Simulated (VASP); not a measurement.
Input of a VASP 6.6.1 run:

INCAR

```
SYSTEM = NbRu3
  PREC = Accurate
  ENCUT = 520
  EDIFF = 1E-6
  ISMEAR = 0
  SIGMA = 0.1
  LREAL = .FALSE.
  LASPH = .TRUE.
  NELM = 100
  ALGO = Normal
  ISIF = 2
  LWAVE = .FALSE.
  LCHARG = .FALSE.
  GGA = PE
  NBANDS = 36
```

Contents of KPOINTS:

```
regular mesh
0
G
  6 6 6
  0 0 0
```

The input POSCAR:

```
NbRu3
1.0
    0.0000000000      3.1124614686      3.1124614686
    3.1124614686      0.0000000000      3.1124614686
    3.1124614686      3.1124614686      0.0000000000
Nb Ru
1 3
Direct
    0.0000000000      0.0000000000      0.0000000000
    0.5000000000      0.5000000000      0.5000000000
    0.2500000000      0.2500000000      0.2500000000
    0.7500000000      0.7500000000      0.7500000000
```

Potentials or basis: VASP PAW PBE potentials, release 64 (Nb_sv, Ru_pv).

Command:

```console
$ cat potpaw_PBE.64/Nb_sv/POTCAR potpaw_PBE.64/Ru_pv/POTCAR > POTCAR
$ mpirun -np 1 vasp_std > vasp.out
```

Problem. Estimate the band gap on the k mesh.

Solution. None (metal or under the smearing width).

Problem. What does it give for the pressure?

Solution. -0.2 GPa.

Timing: the PBE single point behind this (4 atoms in its input) took 30 s on one MPI rank of Intel Xeon Platinum 8488C (Sapphire Rapids). The host was shared with other jobs, which can slow a run.
